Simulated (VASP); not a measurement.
All values below come from PBE GGA with D3 dispersion (zero damping), VASP's PBE PAW potentials (set 64) (plane waves; VASP).

VASP ran on this input.

**POSCAR**
```
VN
1.0
  0.0000000000   2.0700000000   2.0700000000
  2.0700000000   0.0000000000   2.0700000000
  2.0700000000   2.0700000000   0.0000000000
V N
1 1
direct
  0.0000000000   0.0000000000   0.0000000000
  0.5000000000   0.5000000000   0.5000000000
```

KPOINTS:
```
Automatic mesh
0
Gamma
14 14 14
0 0 0
```

**INCAR**
```
SYSTEM = VN
PREC = Accurate
ENCUT = 520
EDIFF = 1E-6
NELM = 100
ALGO = Normal
LREAL = .FALSE.
LASPH = .TRUE.
ISMEAR = 1
SIGMA = 0.1
GGA = PE
IVDW = 11
LMAXMIX = 4
LWAVE = .FALSE.
LCHARG = .FALSE.
IBRION = 2
ISIF = 3
NSW = 60
EDIFFG = -0.01
```

POTCAR, in this order: V_sv N (PBE.64 set). Program: vasp_std.

What VASP printed:

File OUTCAR:
```
 ion  position               nearest neighbor table
   1  0.000  0.000  0.000-   2 2.07   2 2.07   2 2.07   2 2.07   2 2.07   2 2.07
   2  0.500  0.500  0.500-   1 2.07   1 2.07   1 2.07   1 2.07   1 2.07   1 2.07
  LATTYP: Found a face centered cubic cell.
 ALAT       =     4.1400000000
 Subroutine PRICEL returns:
 Original cell was already a primitive cell.
 Subroutine GETGRP returns: Found 48 space group operations
The static configuration has the point symmetry O_h .
The dynamic configuration has the point symmetry O_h .
 Subroutine INISYM returns: Found 48 space group operations
 Subroutine IBZKPT returns following result:
 Found    104 irreducible k-points:

 Following reciprocal coordinates:
            Coordinates               Weight
  0.000000  0.000000  0.000000      1.000000
  0.071429  0.000000  0.000000      8.000000
  0.142857  0.000000  0.000000      8.000000
  0.214286  0.000000  0.000000      8.000000
  0.285714  0.000000  0.000000      8.000000
  0.357143  0.000000  0.000000      8.000000
  0.428571  0.000000  0.000000      8.000000
  0.500000  0.000000  0.000000      4.000000
  0.071429  0.071429  0.000000      6.000000
...
```

File OSZICAR:
```
       N       E                     dE             d eps       ncg     rms          rms(c)
DAV:   1     0.146457401121E+03    0.14646E+03   -0.10026E+04  2704   0.157E+03
DAV:   2    -0.168613549133E+02   -0.16332E+03   -0.15830E+03  2904   0.425E+02
DAV:   3    -0.245499961613E+02   -0.76886E+01   -0.75824E+01  2982   0.937E+01
DAV:   4    -0.246626279029E+02   -0.11263E+00   -0.11249E+00  3039   0.112E+01
DAV:   5    -0.246638191431E+02   -0.11912E-02   -0.11912E-02  3089   0.110E+00    0.292E+01
DAV:   6    -0.205091831175E+02    0.41546E+01   -0.33074E+01  3402   0.730E+01    0.101E+01
DAV:   7    -0.194533282691E+02    0.10559E+01   -0.88846E+00  3145   0.375E+01    0.945E+00
DAV:   8    -0.193140383311E+02    0.13929E+00   -0.83715E-01  2929   0.137E+01    0.128E+00
DAV:   9    -0.192967489172E+02    0.17289E-01   -0.50244E-02  2905   0.330E+00    0.362E-01
DAV:  10    -0.192955910402E+02    0.11579E-02   -0.49994E-03  3236   0.930E-01    0.325E-01
DAV:  11    -0.192952892549E+02    0.30179E-03   -0.23047E-03  2734   0.654E-01    0.152E-01
DAV:  12    -0.192952448565E+02    0.44398E-04   -0.32942E-04  2729   0.262E-01    0.216E-02
DAV:  13    -0.192952445916E+02    0.26486E-06   -0.55758E-06  2769   0.371E-02
   1 F= -.19953699E+02 E0= -.19953729E+02  d E =-.199537E+02
       N       E                     dE             d eps       ncg     rms          rms(c)
DAV:   1    -0.209121397939E+02   -0.16169E+01   -0.39706E+01  2719   0.983E+01    0.175E+01
DAV:   2    -0.194963062665E+02    0.14158E+01   -0.64603E+00  2719   0.416E+01    0.402E+00
DAV:   3    -0.192506570523E+02    0.24565E+00   -0.10143E+00  3125   0.118E+01    0.261E+00
DAV:   4    -0.191938557578E+02    0.56801E-01   -0.27523E-01  2904   0.789E+00    0.134E+00
DAV:   5    -0.191916889401E+02    0.21668E-02   -0.15612E-02  2714   0.207E+00    0.377E-01
DAV:   6    -0.191910006125E+02    0.68833E-03   -0.32988E-03  2789   0.800E-01    0.515E-02
DAV:   7    -0.191909922158E+02    0.83967E-05   -0.86035E-05  2984   0.124E-01    0.258E-02
DAV:   8    -0.191909865491E+02    0.56667E-05   -0.15228E-05  3052   0.566E-02    0.519E-03
DAV:   9    -0.191909872112E+02   -0.66206E-06   -0.89491E-07  1377   0.104E-02
   2 F= -.19921048E+02 E0= -.19921161E+02  d E =0.326512E-01
       N       E                     dE             d eps       ncg     rms          rms(c)
DAV:   1    -0.199734334344E+02   -0.78245E+00   -0.15232E+01  2704   0.643E+01    0.105E+01
DAV:   2    -0.195884376204E+02    0.38500E+00   -0.42780E+00  2717   0.318E+01    0.383E+00
DAV:   3    -0.193053650833E+02    0.28307E+00   -0.71114E-01  3085   0.111E+01    0.148E+00
DAV:   4    -0.192927287018E+02    0.12636E-01   -0.10872E-01  2764   0.329E+00    0.522E-01
DAV:   5    -0.192910783863E+02    0.16503E-02   -0.64759E-03  3195   0.948E-01    0.376E-01
DAV:   6    -0.192907777592E+02    0.30063E-03   -0.32493E-03  2742   0.825E-01    0.172E-01
DAV:   7    -0.192906465245E+02    0.13123E-03   -0.44608E-04  2744   0.348E-01    0.235E-02
DAV:   8    -0.192906482708E+02   -0.17463E-05   -0.16049E-05  2821   0.515E-02    0.767E-03
DAV:   9    -0.192906478698E+02    0.40097E-06   -0.34724E-06  2799   0.217E-02
   3 F= -.19977005E+02 E0= -.19977075E+02  d E =-.233064E-01
```

OUTCAR:
```
------------------------ aborting loop because EDIFF is reached ----------------------------------------
 Edisp (eV)   -0.68636
  FORCE on cell =-STRESS in cart. coord.  units (eV):
  Direction    XX          YY          ZZ          XY          YZ          ZX
  --------------------------------------------------------------------------------------
  Total      -0.01648    -0.01648    -0.01648     0.00000     0.00000     0.00000
  in kB      -1.54273    -1.54273    -1.54273     0.00000     0.00000     0.00000
  external pressure =       -1.54 kB  Pullay stress =        0.00 kB
  volume of cell :       17.11
      direct lattice vectors                 reciprocal lattice vectors
    -0.000000000  2.045268360  2.045268360    -0.244466697  0.244466697  0.244466697
     2.045268360 -0.000000000  2.045268360     0.244466697 -0.244466697  0.244466697
     2.045268360  2.045268360  0.000000000     0.244466697  0.244466697 -0.244466697
  FREE ENERGIE OF THE ION-ELECTRON SYSTEM (eV)
  ---------------------------------------------------
  free  energy   TOTEN  =       -19.9770054103 eV

  energy  without entropy=      -19.9772148246  energy(sigma->0) =      -19.97707522

 reached required accuracy - stopping structural energy minimisation
```
(Selected blocks of OUTCAR.)

### CONTCAR
```
VN
   1.00000000000000
    -0.0000000000000000    2.0452683604930120    2.0452683604930120
     2.0452683604930120   -0.0000000000000000    2.0452683604930120
     2.0452683604930120    2.0452683604930120    0.0000000000000000
  V               N
     1     1
Direct
     0.0000000000000000    0.0000000000000000    0.0000000000000000
     0.5000000000000000    0.5000000000000000    0.5000000000000000
```

Energy and stress use the plane-wave basis of the starting cell.

The compound is VN in the rock salt structure, which distorts at low temperature. This run relaxes it. Symmetry was kept, so distortions that lower it aren't found. The run is not spin-polarised, so no magnetic state was tried. VASP warned that the highest band is occupied, so more bands are needed.
